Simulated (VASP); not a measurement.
Consider the following.

```xyz
64
Lattice="10.9371 0.0000 0.0000 0.0000 10.9371 0.0000 0.0000 0.0000 10.9371" Properties=species:S:1:pos:R:3 pbc="T T T"
Si     5.4685     0.0000     0.0000
Si     6.8357     1.3671     1.3671
Si     8.2028     2.7343     0.0000
Si     9.5699     4.1014     1.3671
Si     8.2028     0.0000     2.7343
Si     9.5699     1.3671     4.1014
Si     0.0000     0.0000     0.0000
Si     1.3671     1.3671     1.3671
Si     2.7343     2.7343     0.0000
Si     4.1014     4.1014     1.3671
Si     5.4685     5.4685     0.0000
Si     6.8357     6.8357     1.3671
Si     8.2028     8.2028     0.0000
Si     9.5699     9.5699     1.3671
Si     2.7343     0.0000     2.7343
Si     4.1014     1.3671     4.1014
Si     5.4685     2.7343     2.7343
Si     6.8404     4.1485     4.1414
Si     8.2028     5.4685     2.7343
Si     9.5699     6.8357     4.1014
Si     5.4685     0.0000     5.4685
Si     6.8357     1.3671     6.8357
Si     8.2028     2.7343     5.4685
Si     9.5699     4.1014     6.8357
Si     8.2028     0.0000     8.2028
Si     9.5699     1.3671     9.5699
Si     0.0000     5.4685     0.0000
Si     1.3671     6.8357     1.3671
Si     2.7343     8.2028     0.0000
Si     4.1014     9.5699     1.3671
Si     0.0000     2.7343     2.7343
Si     1.3671     4.1014     4.1014
Si     2.7343     5.4685     2.7343
Si     4.1121     6.8549     4.1055
Si     5.4685     8.2028     2.7343
Si     6.8357     9.5699     4.1014
Si     0.0000     0.0000     5.4685
Si     1.3671     1.3671     6.8357
Si     2.7343     2.7343     5.4685
Si     4.1136     4.1486     6.8524
Si     6.8117     6.7944     6.8532
Si     8.2028     8.2028     5.4685
Si     9.5699     9.5699     6.8357
Si     2.7343     0.0000     8.2028
Si     4.1014     1.3671     9.5699
Si     5.4685     2.7343     8.2028
Si     6.8357     4.1014     9.5699
Si     8.2028     5.4685     8.2028
Si     9.5699     6.8357     9.5699
Si     0.0000     8.2028     2.7343
Si     1.3671     9.5699     4.1014
Si     0.0000     5.4685     5.4685
Si     1.3671     6.8357     6.8357
Si     2.7343     8.2028     5.4685
Si     4.1014     9.5699     6.8357
Si     0.0000     2.7343     8.2028
Si     1.3671     4.1014     9.5699
Si     2.7343     5.4685     8.2028
Si     4.1014     6.8357     9.5699
Si     5.4685     8.2028     8.2028
Si     6.8357     9.5699     9.5699
Si     0.0000     8.2028     8.2028
Si     1.3671     9.5699     9.5699
Ga     5.4632     5.4408     5.5074
```
Cell charge +2.

These are PBE GGA, VASP's PBE PAW potentials (set 64) (plane waves; VASP 6.6.1) values and carry that method's errors. Run with PREC = Normal, LREAL = Auto, ISYM = 0, NELECT = 253.0, EDIFF = 1E-5, 400 eV cut-off, 1×1×1 Γ-centred mesh, Gaussian smearing of 0.050 eV, potentials Si Ga. Starting moments (MAGMOM): 64*0.0156. The cell's moment is fixed (NUPDOWN = 1).

The cell is charged, with a uniform compensating background. The supercell is sampled at Γ alone, which is coarse: total energies, pressure and levels can be off, energies of defects by several tenths of an eV.

Q: The ions are relaxed. Predict the relaxed structure.

A: 
```xyz
64
Lattice="10.9371 0.0000 0.0000 0.0000 10.9371 0.0000 0.0000 0.0000 10.9371" Properties=species:S:1:pos:R:3 pbc="T T T"
Si     5.4663    10.9293    10.9351
Si     6.8401     1.3699     1.3686
Si     8.2028     2.7282    10.9348
Si     9.5780     4.1079     1.3672
Si     8.2021    10.9305     2.7335
Si     9.5788     1.3694     4.1039
Si    10.9359    10.9299    10.9339
Si     1.3701     1.3756     1.3724
Si     2.7343     2.7301     0.0010
Si     4.1082     4.1093     1.3753
Si     5.4680     5.4633    10.9345
Si     6.8355     6.8369     1.3729
Si     8.1994     8.1961    10.9362
Si     9.5701     9.5769     1.3724
Si     2.7357    10.9370     2.7347
Si     4.1090     1.3810     4.1100
Si     5.4765     2.7223     2.7255
Si     6.8709     4.0927     4.0834
Si     8.2127     5.4530     2.7206
Si     9.5696     6.8371     4.1062
Si     5.4678    10.9307     5.4663
Si     6.8326     1.3782     6.8336
Si     8.2113     2.7185     5.4564
Si     9.5702     4.1069     6.8350
Si     8.1982    10.9354     8.1973
Si     9.5704     1.3746     9.5734
Si    10.9342     5.4560    10.9363
Si     1.3640     6.8483     1.3689
Si     2.7343     8.1980    10.9350
Si     4.0997     9.5855     1.3676
Si     0.0017     2.7295     2.7321
Si     1.3720     4.1091     4.1084
Si     2.7302     5.4645     2.7280
Si     4.0734     6.8853     4.0809
Si     5.4637     8.2033     2.7235
Si     6.8353     9.5750     4.1063
Si    10.9340    10.9284     5.4622
Si     1.3627     1.3689     6.8433
Si     2.7259     2.7210     5.4716
Si     4.0670     4.0875     6.8839
Si     6.8723     6.8849     6.8829
Si     8.2050     8.1994     5.4675
Si     9.5762     9.5845     6.8455
Si     2.7344    10.9308     8.2000
Si     4.1000     1.3686     9.5822
Si     5.4606     2.7179     8.2092
Si     6.8341     4.1054     9.5738
Si     8.2061     5.4604     8.2049
Si     9.5785     6.8497     9.5814
Si    10.9343     8.1979     2.7346
Si     1.3627     9.5869     4.1029
Si    10.9364     5.4634     5.4663
Si     1.3694     6.8379     6.8369
Si     2.7231     8.2057     5.4601
Si     4.1034     9.5765     6.8370
Si    10.9349     2.7295     8.2009
Si     1.3596     4.1073     9.5860
Si     2.7169     5.4545     8.2157
Si     4.1018     6.8382     9.5753
Si     5.4676     8.2031     8.2077
Si     6.8422     9.5864     9.5819
Si     0.0004     8.1959     8.1972
Si     1.3695     9.5765     9.5729
Ga     5.4571     5.4365     5.4596
```
Cell charge +2. The cell ends with 1.00 μB, on the first 30 sites 0.01 0.01 0.01 0.01 0.01 0.01 0.01 0.01 0.01 0.01 0.00 0.01 0.01 0.01 0.01 0.00 0.01 0.01 0.01 0.01 0.00 0.01 0.01 0.01 0.01 0.01 0.01 0.01 0.01 0.01 μB.

Q: How much energy does the relaxation gain?

A: The energy (σ→0) changes by -3.5 meV/atom, in 10 ionic steps.

```
step  E(σ→0) (eV)  max force (eV/Å)  pressure (GPa)  volume (Å³)
----  -----------  ----------------  --------------  -----------
1       -348.4816             1.281           -1.31      1308.29
2       -348.6440             0.374           -1.36      1308.29
3       -348.6532             0.276           -1.36      1308.29
4       -348.6724             0.122           -1.36      1308.29
5       -348.6806             0.111           -1.35      1308.29
6       -348.6943             0.091           -1.35      1308.29
7       -348.6988             0.074           -1.35      1308.29
8       -348.7037             0.035           -1.35      1308.29
9       -348.7041             0.035           -1.35      1308.29
10      -348.7043             0.024           -1.35      1308.29
```

The cell is a supercell with a defect, built from Si (diamond): Ga_Si, charge +2. Ga on a Si site is a shallow acceptor, so this charge is hypothetical for the defect: the missing electrons are holes spread over the valence band, not charge held on a defect level.
